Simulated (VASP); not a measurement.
VASP runs on Sr4P2O (space group I4/mmm) share one base input (LDA (Ceperley-Alder, Perdew-Zunger), plane waves, VASP's LDA PAW potentials (set 64)) and change the settings named in each case.

### POSCAR
```
Sr4P2O
1
   -2.4480510000     2.4480510000     8.1336510000
    2.4480510000    -2.4480510000     8.1336510000
    2.4480510000     2.4480510000    -8.1336510000
Sr P O
4 2 1
Direct
  0.6750600000   0.6750600000   0.0000000000
  0.3249400000   0.3249400000   0.0000000000
  0.5000000000   0.0000000000   0.5000000000
  0.0000000000   0.5000000000   0.5000000000
  0.8649400000   0.8649400000   0.0000000000
  0.1350600000   0.1350600000   0.0000000000
  0.5000000000   0.5000000000   0.0000000000
```

INCAR:
```
SYSTEM = Sr4P2O
PREC = Accurate
ENCUT = 400
EDIFF = 1E-6
NELM = 100
ALGO = Normal
LREAL = .FALSE.
LASPH = .TRUE.
ISMEAR = -1
SIGMA = 0.01
LMAXMIX = 4
LWAVE = .FALSE.
LCHARG = .FALSE.
ISIF = 2
```

KPOINTS:
```
Automatic mesh
0
Gamma
5 5 5
0 0 0
```

POTCAR, in this order: Sr_sv P O (LDA.64 set). Program: vasp_std.

```tsv
change	E(σ→0) (eV/atom)	pressure (GPa)	largest force (eV/Å)
base run	-5.2104	-5.73	0.079
GGA = PS, POTCAR Sr_sv P O (PBE.64 set)	-4.9956	-4.16	0.061
GGA_COMPAT = .FALSE., LNONCOLLINEAR = .TRUE., LSORBIT = .TRUE., MAGMOM = 0.0 0.0 0.0 0.0 0.0 0.0 0.0 0.0 0.0 0.0 0.0 0.0 0.0 0.0 0.0 0.0 0.0 0.0 0.0 0.0 0.0, program vasp_ncl	-5.2661	…	0.079
KPOINTS 1×1×1 Γ-centred mesh	-4.0276	0.98	1.824
```

Question: What belongs in the gaps?

Answer: 
- GGA_COMPAT = .FALSE., LNONCOLLINEAR = .TRUE., LSORBIT = .TRUE., MAGMOM = 0.0 0.0 0.0 0.0 0.0 0.0 0.0 0.0 0.0 0.0 0.0 0.0 0.0 0.0 0.0 0.0 0.0 0.0 0.0 0.0 0.0, program vasp_ncl, pressure (GPa): -5.74

Energies of different potentials or functionals have different zeros.  At 400 eV the pressure can carry a Pulay error.

Left out are runs that ran out of time, are held back, or changed the cell or the kind of run, fixed moments of cells without a moment, rows past the twelfth, gaps on odd meshes, pressures of charged cells and columns that move by less than the noise.

The structure comes from a computed database's Sr4P2O entry; how it stands against other phases isn't given here. The cell was not relaxed at this level, forces remain on its atoms, its lattice was scaled by up to 2.5 %.
